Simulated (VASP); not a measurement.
Here is the system:

```yaml
crystal:
  lattice:
    - [4.68693, 0.00000, 0.00000]
    - [0.00000, 4.68693, 0.00000]
    - [0.00000, 0.00000, 4.68693]
  atoms:
    - { symbol: Si, position: [0.16163, 0.33837, 0.66163] }
    - { symbol: Si, position: [0.66163, 0.16163, 0.33837] }
    - { symbol: Si, position: [0.83837, 0.83837, 0.83837] }
    - { symbol: Si, position: [0.33837, 0.66163, 0.16163] }
    - { symbol: Ru, position: [0.86862, 0.63138, 0.36862] }
    - { symbol: Ru, position: [0.36862, 0.86862, 0.63138] }
    - { symbol: Ru, position: [0.13138, 0.13138, 0.13138] }
    - { symbol: Ru, position: [0.63138, 0.36862, 0.86862] }
```

Computed with PBEsol GGA, VASP's PBE PAW potentials (set 64) (plane waves; VASP). Numerical set-up: 480 eV cut-off, 8×8×8 Γ-centred mesh, Gaussian smearing of 0.050 eV, potentials Si Ru_pv.

Each row applies one change to this cell, which was relaxed at other settings and keeps the small stress of the first row; at a fixed cut-off the stress holds a Pulay part, so it need not integrate to ΔE exactly. Stress is in GPa, positive when the cell is compressed; gaps are those on the k-mesh, and 0.00 means metallic.

```tsv
change	ΔE (meV/atom)	σxx	σyy	σzz	largest shear component, with its sign (GPa)	largest force (eV/Å)	gap (eV)
none	0.0	0.59	0.59	0.59	0.00	0.012	0.24
biaxial strain of -1.0 % in the xy plane with the ions relaxed	5.3	6.06	6.07	4.36	0.00	0.002	0.22
biaxial strain of +1.5 % in the xy plane with the ions relaxed	7.4	-6.52	-6.49	-4.54	0.00	0.002	0.18
biaxial strain of +2.0 % in the xy plane with the ions relaxed	(withheld)	(withheld)	(withheld)	(withheld)	(withheld)	(withheld)	(withheld)
biaxial strain of -2.0 % in the xy plane with the ions relaxed	19.9	12.39	12.43	8.61	0.00	0.005	0.18
biaxial strain of +2.5 % in the xy plane with the ions relaxed	21.3	-10.51	-10.42	-7.46	0.00	0.005	0.13
biaxial strain of -2.5 % in the xy plane with the ions relaxed	(withheld)	(withheld)	(withheld)	(withheld)	(withheld)	(withheld)	(withheld)
biaxial strain of +3.0 % in the xy plane with the ions relaxed	30.6	-12.35	-12.19	-8.82	0.00	0.001	0.11
```

Question: Complete the blanks.

Answer: 
- biaxial strain of +2.0 % in the xy plane with the ions relaxed, ΔE (meV/atom): 13.5
- biaxial strain of +2.0 % in the xy plane with the ions relaxed, σxx: -8.58
- biaxial strain of +2.0 % in the xy plane with the ions relaxed, σyy: -8.52
- biaxial strain of +2.0 % in the xy plane with the ions relaxed, σzz: -6.03
- biaxial strain of +2.0 % in the xy plane with the ions relaxed, largest shear component, with its sign (GPa): 0.00
- biaxial strain of +2.0 % in the xy plane with the ions relaxed, largest force (eV/Å): 0.004
- biaxial strain of +2.0 % in the xy plane with the ions relaxed, gap (eV): 0.16
- biaxial strain of -2.5 % in the xy plane with the ions relaxed, ΔE (meV/atom): 31.0
- biaxial strain of -2.5 % in the xy plane with the ions relaxed, σxx: 15.88
- biaxial strain of -2.5 % in the xy plane with the ions relaxed, σyy: 15.96
- biaxial strain of -2.5 % in the xy plane with the ions relaxed, σzz: 10.88
- biaxial strain of -2.5 % in the xy plane with the ions relaxed, largest shear component, with its sign (GPa): 0.00
- biaxial strain of -2.5 % in the xy plane with the ions relaxed, largest force (eV/Å): 0.002
- biaxial strain of -2.5 % in the xy plane with the ions relaxed, gap (eV): 0.16

In the rows with the ions relaxed, the largest force is only what remained when the relaxation stopped (below 0.005 eV/Å); its exact value says nothing about the strain. Failed runs are left out, and for metals the shear rows, which the mesh's noise covers.

The compound is RuSi in the B20 structure.
